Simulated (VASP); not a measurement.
These are r2SCAN meta-GGA, VASP's PBE PAW potentials (set 64) (plane waves; VASP) values and carry that method's errors.

Input for VASP

**KPOINTS**
```
Automatic mesh
0
Gamma
  5 5 5
```

INCAR:
```
ISIF=3   ! ions, shape and volume
LREAL=.False.   ! projection in real space or not
LMIXTAU=.True.
EDIFFG=-0.02
ENCUT=520
ISMEAR=0   ! Gaussian
METAGGA=R2SCAN
LCHARG=.False.
SYSTEM=KNbO3
LWAVE=.False.
LMAXMIX=4   ! l cut-off of mixed one-centre charges
LASPH=.True.   ! aspherical one-centre terms
EDIFF=1E-6   ! SCF stop (eV)
SIGMA=0.05   ! width (eV)
ALGO=Normal
IBRION=2
NSW=60
PREC=Accurate
NELM=100   ! most electronic steps
```

File POSCAR:
```
KNbO3
1.0
  3.9497687467   0.0000000000   0.0000000000
  0.0000000000   2.8480334850   2.8573565129
  0.0000000000  -2.8480334850   2.8573565129
K Nb O
1 1 3
Cartesian
  1.9748843734  -0.0000000000   2.9255653469
  0.0000000000  -0.0000000000   5.7075751264
  0.0000000000   1.4374737975   1.6087245141
  0.0000000000  -1.4374737975   1.6087245141
  1.9748843734  -0.0000000000   0.1960827042
```

POTCAR, in this order: K_sv Nb_sv O (PBE.64 set). Program: vasp_std.

The run wrote:

### OSZICAR
```
       N       E                     dE             d eps       ncg     rms          rms(c)
DAV:   1     0.371585815858E+03    0.37159E+03   -0.23018E+04  1296   0.172E+03
DAV:   2    -0.581752210496E+02   -0.42976E+03   -0.42230E+03  1728   0.563E+02
DAV:   3    -0.852332886175E+02   -0.27058E+02   -0.26985E+02  2200   0.126E+02
DAV:   4    -0.861479881871E+02   -0.91470E+00   -0.91389E+00  2080   0.199E+01
DAV:   5    -0.861654460290E+02   -0.17458E-01   -0.17453E-01  2080   0.264E+00    0.199E+01
DAV:   6    -0.642745641209E+02    0.21891E+02   -0.34753E+01  2032   0.531E+01    0.548E+00
DAV:   7    -0.620219619715E+02    0.22526E+01   -0.20942E+00  1720   0.126E+01    0.295E+00
DAV:   8    -0.658059271016E+02   -0.37840E+01   -0.12925E+00  1592   0.101E+01    0.130E+00
DAV:   9    -0.626006039163E+02    0.32053E+01   -0.84763E-01  1584   0.819E+00    0.343E-01
DAV:  10    -0.627378513744E+02   -0.13725E+00   -0.87966E-02  2240   0.265E+00    0.403E-01
DAV:  11    -0.627167281236E+02    0.21123E-01   -0.67056E-03  1808   0.759E-01    0.268E-01
DAV:  12    -0.627829173686E+02   -0.66189E-01   -0.44948E-02  1408   0.240E+00    0.128E-01
DAV:  13    -0.627805968807E+02    0.23205E-02   -0.49990E-03  1880   0.690E-01    0.573E-02
DAV:  14    -0.627806571034E+02   -0.60223E-04   -0.12393E-04  2080   0.934E-02    0.519E-02
DAV:  15    -0.627818335338E+02   -0.11764E-02   -0.20969E-04  2040   0.164E-01    0.408E-02
DAV:  16    -0.627828772770E+02   -0.10437E-02   -0.89696E-04  1448   0.315E-01    0.392E-02
DAV:  17    -0.627830044500E+02   -0.12717E-03   -0.86751E-05  1800   0.752E-02    0.186E-02
DAV:  18    -0.627830395877E+02   -0.35138E-04   -0.12596E-05  1584   0.392E-02    0.101E-02
DAV:  19    -0.627830389992E+02    0.58850E-06   -0.34391E-06  1504   0.210E-02
   1 F= -.62783039E+02 E0= -.62783039E+02  d E =-.627830E+02
       N       E                     dE             d eps       ncg     rms          rms(c)
DAV:   1    -0.628696728003E+02   -0.86633E-01   -0.33984E+00  1456   0.194E+01    0.214E+00
DAV:   2    -0.628005192340E+02    0.69154E-01   -0.27688E-01  1936   0.460E+00    0.972E-01
DAV:   3    -0.627813312443E+02    0.19188E-01   -0.67302E-02  2336   0.248E+00    0.296E-01
DAV:   4    -0.627817527763E+02   -0.42153E-03   -0.80260E-03  2032   0.679E-01    0.221E-01
DAV:   5    -0.627820033164E+02   -0.25054E-03   -0.25585E-03  2360   0.363E-01    0.128E-01
DAV:   6    -0.627821557572E+02   -0.15244E-03   -0.16708E-03  1640   0.381E-01    0.100E-01
DAV:   7    -0.627827667768E+02   -0.61102E-03   -0.73249E-04  2320   0.194E-01    0.228E-02
DAV:   8    -0.627827766886E+02   -0.99117E-05   -0.79061E-05  1936   0.707E-02    0.137E-02
DAV:   9    -0.627827675185E+02    0.91701E-05   -0.16924E-05  1680   0.438E-02    0.658E-03
DAV:  10    -0.627827734297E+02   -0.59112E-05   -0.26251E-05  1552   0.525E-02    0.254E-03
DAV:  11    -0.627827814829E+02   -0.80532E-05   -0.41424E-06  1456   0.214E-02    0.832E-04
DAV:  12    -0.627827816227E+02   -0.13985E-06   -0.12559E-07   808   0.401E-03
   2 F= -.62782782E+02 E0= -.62782782E+02  d E =0.257376E-03
       N       E                     dE             d eps       ncg     rms          rms(c)
DAV:   1    -0.628099595713E+02   -0.27178E-01   -0.89926E-01  1440   0.999E+00    0.112E+00
DAV:   2    -0.627911542489E+02    0.18805E-01   -0.71952E-02  1888   0.237E+00    0.493E-01
DAV:   3    -0.627860527825E+02    0.51015E-02   -0.17699E-02  2320   0.128E+00    0.149E-01
DAV:   4    -0.627862318240E+02   -0.17904E-03   -0.20915E-03  2056   0.344E-01    0.114E-01
DAV:   5    -0.627863290112E+02   -0.97187E-04   -0.64572E-04  2296   0.186E-01    0.639E-02
DAV:   6    -0.627863926898E+02   -0.63679E-04   -0.43738E-04  1600   0.191E-01    0.493E-02
DAV:   7    -0.627865616059E+02   -0.16892E-03   -0.19067E-04  2368   0.962E-02    0.137E-02
DAV:   8    -0.627865655918E+02   -0.39859E-05   -0.14431E-05  1816   0.280E-02    0.904E-03
DAV:   9    -0.627865654510E+02    0.14077E-06   -0.27738E-06  1112   0.166E-02
   3 F= -.62786565E+02 E0= -.62786565E+02  d E =-.352645E-02
       N       E                     dE             d eps       ncg     rms          rms(c)
DAV:   1    -0.627861252142E+02    0.44038E-03   -0.47335E-01  1328   0.559E+00    0.212E-01
DAV:   2    -0.627873006707E+02   -0.11755E-02   -0.18047E-02  1744   0.115E+00    0.130E-01
DAV:   3    -0.627870931760E+02    0.20749E-03   -0.15707E-03  1808   0.358E-01    0.629E-02
DAV:   4    -0.627871898701E+02   -0.96694E-04   -0.37191E-04  1848   0.171E-01    0.285E-02
DAV:   5    -0.627871754937E+02    0.14376E-04   -0.11546E-04  1752   0.107E-01    0.168E-02
DAV:   6    -0.627872193878E+02   -0.43894E-04   -0.64881E-05  1496   0.819E-02    0.925E-03
DAV:   7    -0.627872260308E+02   -0.66430E-05   -0.67686E-06  1984   0.216E-02    0.270E-03
DAV:   8    -0.627872313793E+02   -0.53485E-05   -0.31839E-06  1232   0.190E-02    0.161E-03
DAV:   9    -0.627872312151E+02    0.16417E-06   -0.44452E-07   856   0.743E-03
   4 F= -.62787231E+02 E0= -.62787231E+02  d E =-.665764E-03
       N       E                     dE             d eps       ncg     rms          rms(c)
DAV:   1    -0.627872343838E+02   -0.30045E-05   -0.18205E-02  1320   0.110E+00    0.416E-02
DAV:   2    -0.627872772229E+02   -0.42839E-04   -0.70092E-04  1744   0.228E-01    0.258E-02
DAV:   3    -0.627872691189E+02    0.81040E-05   -0.58446E-05  1808   0.700E-02    0.127E-02
DAV:   4    -0.627872727936E+02   -0.36747E-05   -0.14182E-05  1872   0.335E-02    0.586E-03
DAV:   5    -0.627872726477E+02    0.14587E-06   -0.43755E-06  1432   0.213E-02
   5 F= -.62787273E+02 E0= -.62787273E+02  d E =-.707197E-03
       N       E                     dE             d eps       ncg     rms          rms(c)
DAV:   1    -0.627881432198E+02   -0.87043E-03   -0.91085E-02  1296   0.263E+00    0.171E-01
DAV:   2    -0.627876533201E+02    0.48990E-03   -0.36427E-03  1848   0.541E-01    0.957E-02
DAV:   3    -0.627874348008E+02    0.21852E-03   -0.10828E-03  1760   0.298E-01    0.390E-02
DAV:   4    -0.627874761943E+02   -0.41393E-04   -0.27769E-04  1568   0.149E-01    0.207E-02
DAV:   5    -0.627874995420E+02   -0.23348E-04   -0.69925E-05  2032   0.784E-02    0.137E-02
DAV:   6    -0.627874932691E+02    0.62730E-05   -0.29494E-05  1560   0.565E-02    0.614E-03
DAV:   7    -0.627875085297E+02   -0.15261E-04   -0.14648E-05  1472   0.403E-02    0.257E-03
DAV:   8    -0.627875100975E+02   -0.15678E-05   -0.41837E-06  1384   0.186E-02    0.161E-03
DAV:   9    -0.627875109284E+02   -0.83084E-06   -0.87261E-07   832   0.101E-02
   6 F= -.62787511E+02 E0= -.62787511E+02  d E =-.238281E-03
```

File OUTCAR:
```
------------------------ aborting loop because EDIFF is reached ----------------------------------------
  FORCE on cell =-STRESS in cart. coord.  units (eV):
  Direction    XX          YY          ZZ          XY          YZ          ZX
  --------------------------------------------------------------------------------------
  Total       -0.0539396      0.0346248      0.0221581      0.0000000      0.0000000      0.0000000
  in kB       -1.3286901      0.8529114      0.5458193      0.0000000      0.0000000      0.0000000
  external PRESSURE =       0.0233469 kB  Pullay stress =       0.0000000 kB
  volume of cell :       65.04
      direct lattice vectors                 reciprocal lattice vectors
     3.969358158  0.000000000  0.000000000     0.251929899  0.000000000  0.000000000
     0.000000000  2.855795207  2.868911268     0.000000000  0.175082583  0.174282142
     0.000000000 -2.855795207  2.868911268     0.000000000 -0.175082583  0.174282142
 POSITION                                       TOTAL-FORCE (eV/Angst)
 -----------------------------------------------------------------------------------
      1.98468      0.00000      2.93937         0.000000      0.000000      0.002893
      0.00000      0.00000      5.72527         0.000000      0.000000     -0.011305
      0.00000      1.44726      1.61842         0.000000     -0.001329      0.002509
      0.00000     -1.44726      1.61842         0.000000      0.001329      0.002509
      1.98468      0.00000      0.19389         0.000000      0.000000      0.003394
 -----------------------------------------------------------------------------------
    total drift:                               -0.000000     -0.000001     -0.001236
  FREE ENERGIE OF THE ION-ELECTRON SYSTEM (eV)
  ---------------------------------------------------
  free  energy   TOTEN  =       -62.7875109284 eV

  energy  without entropy=      -62.7875109284  energy(sigma->0) =      -62.78751093

 reached required accuracy - stopping structural energy minimisation
```
(Selected blocks of OUTCAR.)

### CONTCAR
```
KNbO3
   1.00000000000000
     3.9693581576741197    0.0000000000000000    0.0000000000000000
     0.0000000000000000    2.8557952069615027    2.8689112682777598
     0.0000000000000000   -2.8557952069615027    2.8689112682777598
  K               Nb              O
     1     1     3
Direct
     0.5000000000000000    0.5122800645580428    0.5122800645580428
     0.0000000000000000    0.9978128881297826    0.9978128881297826
     0.0000000000000000    0.5354530714718676    0.0286716123641038
     0.0000000000000000    0.0286716123641038    0.5354530714718676
     0.5000000000000000    0.0337923634762030    0.0337923634762030
```

The structure comes from a computed database's KNbO3 entry (Amm2); how it stands against other phases isn't given here. This run relaxes it. Symmetry was kept, so distortions that lower it aren't found. The start is the result of an earlier pass.
